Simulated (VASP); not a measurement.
The system is SmZn3I2.

```
Sm Zn I
1.0
     5.09430    0.00000    0.00000
     0.00000    5.09430    0.00000
     0.00000    0.00000    6.94343
Sm Zn I
1 3 2
Direct
  0.50000 0.50000 0.01929
  0.50000 0.00000 0.92858
  0.00000 0.50000 0.92858
  0.00000 0.00000 0.66606
  0.50000 0.00000 0.26303
  0.00000 0.50000 0.26303
```

The cell was built from a structure type or drawn by symmetry, and may not be a known phase.

```yaml
Program: VASP 6.6.1
Task: relaxation of cell and atoms
Functional: PBE
Potentials_or_basis: VASP PAW PBE potentials, release 64 (Sm_3, Zn, I), 4f in core
Cutoff: 500 eV
k_mesh: 3 × 3 × 3
Occupations: gaussian, width 0.2 eV
Spin: no spin polarisation
```

At the start: pressure 12.7 GPa; volume 30.03 Å³/atom.

Q: Where does the relaxation end?

A: Over 13 steps the energy falls by 753.2 meV/atom and the volume is 35.92 Å³/atom (+19.6 %); space group P4mm (No. 99, to 0.1 Å) before and after.

The path:
```csv
step,energy change (eV),largest force (eV/Å),pressure (GPa),volume (Å³)
1,0.0000,4.7542,12.69,180.19
2,-2.9473,2.5145,-1.06,249.52
3,-2.9656,2.4817,-0.12,237.66
4,-2.9708,2.4963,-0.41,240.99
5,-3.3664,2.1166,-0.77,241.72
6,-3.9035,0.6613,-1.21,243.42
7,-4.2227,0.6223,0.03,227.61
8,-4.2407,0.8460,0.51,223.56
9,-4.4193,0.5075,-0.13,225.58
10,-4.4829,0.1115,-0.71,227.36
11,-4.5101,0.1713,0.07,217.25
12,-4.5102,0.1720,0.09,217.14
13,-4.5194,0.0740,0.00,215.54
```

Final structure:
```
Sm Zn I
1.0
     5.25792    0.00000    0.00000
     0.00000    5.25792    0.00000
     0.00000    0.00000    7.79659
Sm Zn I
1 3 2
Cartesian
  2.6290 2.6290 0.7724
  2.6290 0.0000 6.5264
  0.0000 2.6290 6.5264
  0.0000 0.0000 5.3735
  2.6290 0.0000 2.3628
  0.0000 2.6290 2.3628
```

Caveat: the k points lie up to 0.40 Å⁻¹ apart in the final cell, too coarse for converged energies and pressures of a metal; the electronic state changed during the relaxation; the volume moved by over 15 % at a fixed basis, so the end points are rough; an odd number of electrons without spin polarisation forces a metal; a magnetic or distorted state may lie lower; the run has no spin polarisation; the relaxation stopped at a loose force limit of 0.08 eV/Å, so its end isn't a converged minimum.

Cost: the PBE cell relaxation behind this (6 atoms in its input) needed 5.2 min on one MPI rank of AMD EPYC 9R45 (Zen 5). Launch command: `mpirun -np 1 vasp_std > vasp.out`. The host was shared with other jobs, which can slow a run.
